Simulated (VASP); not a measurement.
VASP input:

### POSCAR
```
BP
1
    0.0000000000     2.3154000000     2.3154000000
    2.3154000000     0.0000000000     2.3154000000
    2.3154000000     2.3154000000     0.0000000000
B P
1 1
Direct
  0.0000000000   0.0000000000   0.0000000000
  0.2500000000   0.2500000000   0.2500000000
```

**INCAR**
```
SYSTEM = BP
PREC = Accurate
ENCUT = 520
EDIFF = 1E-6
NELM = 100
ALGO = Normal
LREAL = .FALSE.
LASPH = .TRUE.
ISMEAR = 0
SIGMA = 0.05
GGA = PE
LWAVE = .FALSE.
LCHARG = .FALSE.
ISIF = 2
LSORBIT = .TRUE.
MAGMOM = 0 0 0 0 0 0
GGA_COMPAT = .FALSE.
```

### KPOINTS
```
Automatic mesh
0
Gamma
7 7 7
0 0 0
```

POTCAR, in this order: B P (PBE.64 set). Program: vasp_std.

The resulting files:

File standard output:
```
 POSCAR found type information on POSCAR B P
 POSCAR found :  2 types and       2 ions
 Reading from existing POTCAR

 -----------------------------------------------------------------------------
|                                                                             |
|     EEEEEEE  RRRRRR   RRRRRR   OOOOOOO  RRRRRR      ###     ###     ###     |
|     E        R     R  R     R  O     O  R     R     ###     ###     ###     |
|     E        R     R  R     R  O     O  R     R     ###     ###     ###     |
|     EEEEE    RRRRRR   RRRRRR   O     O  RRRRRR       #       #       #      |
|     E        R   R    R   R    O     O  R   R                               |
|     E        R    R   R    R   O     O  R    R      ###     ###     ###     |
|     EEEEEEE  R     R  R     R  OOOOOOO  R     R     ###     ###     ###     |
|                                                                             |
|     ERROR: Noncollinear calculations require that VASP is compiled          |
|     without the flag -DNGXhalf and-DNGZhalf.                                |
|     You probably tried to run a noncollinear calculation                    |
|     (LNONCOLLINEAR=T) with the executable vasp_std. Use vasp_ncl            |
|     instead!                                                                |
|                                                                             |
|       ---->  I REFUSE TO CONTINUE WITH THIS SICK JOB ... BYE!!! <----       |
|                                                                             |
 -----------------------------------------------------------------------------
```

### Question
From input and log, find the fault in this run and mend it.

### Answer
The cause: LSORBIT needs the non-collinear program vasp_ncl. VASP stops with an error: ERROR: Noncollinear calculations require that VASP is compiled without the flag -DNGXhalf and-DNGZhalf. You probably tried to run a noncollinear calculation (LNONCOLLINEAR=T) with the executable vasp_std. Use vasp_ncl instead! ----> I REFUSE TO CONTINUE WITH THIS SICK JOB ... BYE!!! <---- To mend it, run vasp_ncl.

The mended run (PBE GGA with spin-orbit coupling, plane waves, VASP's PBE PAW potentials (set 64)) converges, and its OSZICAR ends with
```
   1 F= -.12891452E+02 E0= -.12891452E+02  d E =-.250591E-11  mag=     0.0000    -0.0000    -0.0000
```

The compound is BP in the zinc blende structure. The cell was held fixed and is stretched beyond its equilibrium size: the mended run gives a pressure of about -8 GPa, so the energy is not that of relaxed BP.
